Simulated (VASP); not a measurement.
# Rb in VASP: a series of runs

The runs below take Rb through single point, with PBE.

All numbers are computed with VASP 6.6.1; they aren't measurements. Logs are shortened: lines on timing, memory, paths and dates and some standing lists are left out, and cuts for length are marked.

**1. The cell of the first run**

The cell holds a disordered packing, 20 atoms: a = 12.368 Å, b = 12.846 Å, c = 12.830 Å, α = 86.83°, β = 87.22°, γ = 89.48°.

**2. Single point, PBE**

Contents of INCAR:

```
SYSTEM = Rb
ALGO = Normal
EDIFF = 1E-6
ENCUT = 520
GGA = PE
ISIF = 2
ISMEAR = -1
ISYM = 0
LASPH = .TRUE.
LCHARG = .TRUE.
LELF = .TRUE.
LREAL = Auto
LVHAR = .TRUE.
LWAVE = .FALSE.
NBANDS = 106
NELM = 100
PREC = Accurate
SIGMA = 0.056
```

Contents of KPOINTS:

```
Automatic mesh
0
Gamma
  1 1 1
  0.25 0.25 0.25
```

Contents of POSCAR:

```
Rb
1.0
   12.3645670000      0.0529360000      0.3053840000
    0.0529360000     12.8414620000      0.3546320000
    0.3053840000      0.3546320000     12.8215010000
Rb
20
Direct
    0.8426659704      0.2930867610      0.8927229621
    0.4375352428      0.6470051964      0.8508707359
    0.4324699642      0.1469296590      0.3748142775
    0.3366047299      0.8220724081      0.1615672080
    0.0853583047      0.3433817908      0.4465763227
    0.6569038289      0.0929299371      0.6329318347
    0.5224768889      0.3298946476      0.0649647587
    0.2718409765      0.7452861065      0.5798619688
    0.7369259338      0.5959041741      0.0822804539
    0.8592641008      0.1681212166      0.1949112923
    0.3841140640      0.3922818602      0.6599628242
    0.6573163605      0.9746921575      0.9553988313
    0.0306446675      0.0072315408      0.6548710695
    0.0388841232      0.9335330381      0.3184585582
    0.3345340714      0.0112119217      0.8399344617
    0.0262336895      0.5456577746      0.8119084453
    0.7937631163      0.7346083588      0.5793837877
    0.1681674138      0.3924669506      0.0600297128
    0.7006811266      0.4497792874      0.3720225944
    0.0056062199      0.8733369240      0.0107161970
```

Potentials or basis: VASP PAW PBE potentials, release 64 (Rb_sv).

Started as:

```console
$ cat potpaw_PBE.64/Rb_sv/POTCAR > POTCAR
$ mpirun -np 1 vasp_std > vasp.out
```

OUTCAR:

```text
SYSTEM = Rb
   EDIFF = 1E-6
   ENCUT = 520
   GGA = PE
   ISIF = 2
   ISMEAR = -1
   ISYM = 0
   LASPH = .TRUE.
   LREAL = Auto
   NELM = 100
   PREC = Accurate

 ion  position               nearest neighbor table
   1  0.843  0.293  0.893-  16 4.04  10 4.13   7 4.47  12 4.72   9 4.84  18 4.87   6 4.98  13 5.35

   2  0.438  0.647  0.851-   8 4.25  11 4.27   4 4.79  15 4.83   9 4.88   7 4.92  18 5.23  12 5.30
                            16 5.32  17 5.57
   3  0.432  0.147  0.375-   6 4.45   7 4.60  11 4.97   5 5.03  19 5.13   4 5.29  10 5.66  14 5.70

   4  0.337  0.822  0.162-  14 4.38  20 4.64  15 4.67   2 4.79  12 5.01   3 5.29   8 5.42   9 5.79

   5  0.085  0.343  0.447-  11 4.77  13 4.98  10 5.01  18 5.02   3 5.03  19 5.06  16 5.50  14 5.64

   6  0.657  0.093  0.633-  12 4.33   3 4.45  13 4.76  15 4.77  17 4.96   1 4.98  11 5.11  19 5.54

   7  0.522  0.330  0.065-   9 4.37  18 4.45   1 4.47   3 4.60   2 4.92  19 4.93  10 4.96  12 5.09
                            11 5.56  15 5.71
   8  0.272  0.745  0.580-   2 4.25  13 4.59  11 4.80  16 4.80  15 5.00  14 5.03   4 5.42
   9  0.737  0.596  0.082-  19 4.08   7 4.37   1 4.84   2 4.88  20 4.91  16 4.92  12 5.15   4 5.79

  10  0.859  0.168  0.195-  14 4.03   1 4.13  19 4.74  12 4.85  20 4.86   7 4.96  18 4.99   5 5.01
                             3 5.66
  11  0.384  0.392  0.660-   2 4.27   5 4.77   8 4.80   3 4.97   6 5.11  16 5.17  19 5.28  15 5.32
                             7 5.56  18 5.67
  12  0.657  0.975  0.955-   6 4.33  15 4.34  20 4.57   1 4.72  10 4.85   4 5.01   7 5.09   9 5.15
                             2 5.30
  13  0.031  0.007  0.655-  14 4.47  15 4.54   8 4.59  17 4.76   6 4.76  20 4.79   5 4.98   1 5.35

  14  0.039  0.934  0.318-  10 4.03  20 4.11   4 4.38  13 4.47  17 5.01   8 5.03   5 5.64   3 5.70

  15  0.335  0.011  0.840-  12 4.34  13 4.54   4 4.67   6 4.77  20 4.83   2 4.83   8 5.00  11 5.32
                             7 5.71
  16  0.026  0.546  0.812-   1 4.04  18 4.11  17 4.79   8 4.80   9 4.92  20 5.04  11 5.17   2 5.32
                             5 5.50
  17  0.794  0.735  0.579-  13 4.76  16 4.79  19 4.82   6 4.96  14 5.01   2 5.57
  18  0.168  0.392  0.060-  16 4.11   7 4.45   1 4.87  10 4.99   5 5.02   2 5.23  11 5.67
  19  0.701  0.450  0.372-   9 4.08  10 4.74  17 4.82   7 4.93   5 5.06   3 5.13  11 5.28   6 5.54

  20  0.006  0.873  0.011-  14 4.11  12 4.57   4 4.64  13 4.79  15 4.83  10 4.86   9 4.91  16 5.04

IMPORTANT INFORMATION: All symmetrisations will be switched off!
NOSYMM: (Re-)initialisation of all symmetry stuff for point group C_1.

----------------------------------------------------------------------------------------

                                     Primitive cell

  volume of cell :    2033.0095

  direct lattice vectors                    reciprocal lattice vectors
    12.364567000  0.052936000  0.305384000     0.080924880 -0.000280579 -0.001919718
     0.052936000 12.841462000  0.354632000    -0.000280579  0.077933254 -0.002148886
     0.305384000  0.354632000 12.821501000    -0.001919718 -0.002148886  0.078099149

  length of vectors
    12.368450942 12.846466922 12.830039405     0.080948133  0.077963379  0.078152288

  position of ions in fractional coordinates (direct lattice)
     0.842665970  0.293086761  0.892722962
     0.437535243  0.647005196  0.850870736
     0.432469964  0.146929659  0.374814278
     0.336604730  0.822072408  0.161567208
     0.085358305  0.343381791  0.446576323
     0.656903829  0.092929937  0.632931835
[... 12 lines left out ...]
     0.700681127  0.449779287  0.372022594
     0.005606220  0.873336924  0.010716197

  ion indices of the primitive-cell ions
   primitive index   ion index
                 1           1
                 2           2
                 3           3
                 4           4
                 5           5
                 6           6
[... 12 lines left out ...]
                19          19
                20          20

----------------------------------------------------------------------------------------

 KPOINTS: Automatic mesh

Automatic generation of k-mesh.
 Grid dimensions read from file:
 generate k-points for:    1    1    1

 Generating k-lattice:

  Cartesian coordinates                     Fractional coordinates (reciprocal lattice)
     0.080924880 -0.000280579 -0.001919718     1.000000000  0.000000000 -0.000000000
    -0.000280579  0.077933254 -0.002148886     0.000000000  1.000000000  0.000000000
    -0.001919718 -0.002148886  0.078099149     0.000000000  0.000000000  1.000000000

  Length of vectors
     0.080948133  0.077963379  0.078152288

  Shift w.r.t. Gamma in fractional coordinates (k-lattice)
     0.250000000  0.250000000  0.250000000

 Subroutine IBZKPT returns following result:
 ===========================================

 Found      1 irreducible k-points:

 Following reciprocal coordinates:
            Coordinates               Weight
  0.250000  0.250000  0.250000      2.000000
   k-points           NKPTS =      1   k-points in BZ     NKDIM =      1   number of bands    NBANDS=    106
   number of dos      NEDOS =    301   number of ions     NIONS =     20
   total plane-waves  NPLWV = 884736
   dimension x,y,z NGX =    96 NGY =   96 NGZ =   96
   dimension x,y,z NGXF=   192 NGYF=  192 NGZF=  192
   ions per type =              20
   NGX,Y,Z   is equivalent  to a cutoff of  12.90, 12.42, 12.44 a.u.
   NGXF,Y,Z  is equivalent  to a cutoff of  25.81, 24.85, 24.88 a.u.
 SYSTEM =  Rb
   PREC   = accura    normal or accurate (medium, high low for compatibility)
   ISTART =      0    job   : 0-new  1-cont  2-samecut
   ICHARG =      2    charge: 1-file 2-atom 10-const
   ISPIN  =      1    spin polarized calculation?
   LNONCOLLINEAR =      F non collinear calculations
   LSORBIT =      F    spin-orbit coupling
   LASPH  =      T    aspherical Exc in radial PAW
   ENCUT  =  520.0 eV  38.22 Ry    6.18 a.u.  23.00 23.89 23.86*2*pi/ulx,y,z
   NELM   =    100;   NELMIN=  2; NELMDL= -5     # of ELM steps
   EDIFF  = 0.1E-05   stopping-criterion for ELM
   LREAL  =      T    real-space projection
   EDIFFG = 0.1E-04   stopping-criterion for IOM
   NSW    =      0    number of steps for IOM
   IBRION =     -1    ionic relax: 0-MD 1-quasi-New 2-CG
   NFREE  =      0    steps in history (QN), initial steepest desc. (CG)
   ISIF   =      2    stress and relaxation
   ISYM   =      0    0-nonsym 1-usesym 2-fastsym
   POTIM  = 0.5000    time-step for ionic-motion
   TEBEG  =    0.0;   TEEND  =   0.0 temperature during run
   PSTRESS=    0.0 pullay stress
   NELECT =     180.0000    total number of electrons
   NUPDOWN=      -1.0000    fix difference up-down
   EMIN   =  10.00;   EMAX   =-10.00  energy-range for DOS
   EFERMI =   0.00;   METHOD = LEGACY
   ISMEAR =    -1;   SIGMA  =   0.06  broadening in eV -4-tet -1-fermi 0-gaus
   EFERMI_NEDOS =   21; number of points for ismear=-14 and -15
   IALGO  =     38    algorithm
   IMIX   =      4    mixing-type and parameters
     AMIX     =   0.40;   BMIX     =  1.00
     AMIX_MAG =   1.60;   BMIX_MAG =  1.00
  volume/ion in A,a.u.               =     101.65       685.97
  Fermi-wavevector in a.u.,A,eV,Ry     =   0.729658  1.378853  7.243747  0.532400
  Thomas-Fermi vector in A             =   1.821434
   LORBIT       =      0    0 simple, 1 ext, 2 COOP (PROOUT), +10 PAW based schemes
   GGA     = PE    functional components
   LHFCALC =     F    Hartree Fock is set to
   AEXX    =    0.0000 exact exchange contribution
   IVDW    =     0    specifies the selected vdW correction
   LEPSILON=     F    determine dielectric tensor
   LRPA    =     F    only Hartree local field effects (RPA)
 non-spin polarized calculation
  energy-cutoff  :      520.00
  volume of cell :     2033.01
 maximum number of plane-waves:     54754
 NGX is ok and might be reduce to    96
   NGX = 45   NGY = 47   NGZ = 47

 number of electron     179.9999999 magnetization

 Free energy of the ion-electron system (eV)
  ---------------------------------------------------
  ext. energy  EPLUGINS =         0.00000000
  ---------------------------------------------------
  free energy    TOTEN  =       -16.73669635 eV

  energy without entropy =      -16.53528300  energy(sigma->0) =      -16.63598967

 E-fermi :  -0.2400     XC(G=0):  -5.1529

 val. band max:       -0.2845573175   @ k =   0.2500   0.2500   0.2500
 cond. band min:      -0.2241025470   @ k =   0.2500   0.2500   0.2500
 fundamental gap:      0.0604547705
 Fermi energy:        -0.2400302800

 k-point     1 :       0.2500    0.2500    0.2500
  band No.  band energies     occupation
      1     -29.3477      2.00000
      2     -29.3120      2.00000
      3     -29.3001      2.00000
      4     -29.2987      2.00000
      5     -29.2964      2.00000
      6     -29.2960      2.00000
[... 94 lines left out ...]
    101       0.7494      0.00000
    102       0.7857      0.00000
 [bands above 102 left out]

------------------------ aborting loop because EDIFF is reached ----------------------------------------

  FORCE on cell =-STRESS in cart. coord.  units (eV):
  Direction    XX          YY          ZZ          XY          YZ          ZX
  --------------------------------------------------------------------------------------
  -------------------------------------------------------------------------------------
  Total        0.9249564      0.3534501      3.4161449      2.4830360      1.3114832      4.0884317
  in kB        0.7289411      0.2785475      2.6922008      1.9568349      1.0335558      3.2220177
  external PRESSURE =       1.2332298 kB  Pullay stress =       0.0000000 kB

 VOLUME and BASIS-vectors are now :
 -----------------------------------------------------------------------------
  energy-cutoff  :      520.00
  volume of cell :     2033.01
      direct lattice vectors                 reciprocal lattice vectors
    12.364567000  0.052936000  0.305384000     0.080924880 -0.000280579 -0.001919718
     0.052936000 12.841462000  0.354632000    -0.000280579  0.077933254 -0.002148886
     0.305384000  0.354632000 12.821501000    -0.001919718 -0.002148886  0.078099149

 POSITION                                       TOTAL-FORCE (eV/Angst)
 -----------------------------------------------------------------------------------
     10.70734      4.12486     11.80732        -0.052059     -0.116505     -0.277608
      5.70403      8.63340     11.27251         0.116246      0.067935      0.143986
      5.46954      2.04261      4.98986        -0.124036     -0.096846     -0.045802
      4.25483     10.63173      2.46586         0.183449     -0.109414      0.091593
      1.20997      4.57241      5.87362        -0.048010      0.060630      0.024401
      8.32054      1.45259      8.34870         0.058741      0.055153     -0.121916
[... 12 lines left out ...]
      8.80104      5.94485      5.14337        -0.043460     -0.064111      0.260055
      0.11882     11.21902      0.44882        -0.005513     -0.102014     -0.234706
 -----------------------------------------------------------------------------------
    total drift:                                0.000173      0.000024     -0.000965

  FREE ENERGIE OF THE ION-ELECTRON SYSTEM (eV)
  ---------------------------------------------------
  free  energy   TOTEN  =       -16.7366963534 eV

  energy  without entropy=      -16.5352829959  energy(sigma->0) =      -16.63598967
```

It took 4.4 min on 1 thread of Intel Xeon 6975P-C (Granite Rapids), shared host; peak memory 1.5 GiB.

What came out:

* Free energy: -16.7367 eV
* Pressure: 0.1 GPa
* Largest force: 0.348 eV/Å

Forces in eV/Å, atoms in the order of the input:
```
Rb  -0.052 -0.117 -0.278
Rb   0.116  0.068  0.144
Rb  -0.124 -0.097 -0.046
Rb   0.183 -0.109  0.092
Rb  -0.048  0.061  0.024
Rb   0.059  0.055 -0.122
Rb  -0.106 -0.124 -0.065
Rb   0.007  0.032 -0.223
Rb   0.115  0.231 -0.097
Rb  -0.129  0.085  0.152
Rb   0.041 -0.159 -0.020
Rb   0.032 -0.121  0.146
Rb  -0.030  0.142  0.065
Rb   0.053 -0.098  0.249
Rb  -0.080  0.156 -0.035
Rb   0.055  0.259 -0.226
Rb  -0.078 -0.032  0.022
Rb   0.035 -0.066  0.193
Rb  -0.043 -0.064  0.260
Rb  -0.006 -0.102 -0.235
```

Caveat: the k points lie up to 0.51 Å⁻¹ apart; the atoms stand as in a frame of molecular dynamics.

[end of part 1 of 2]
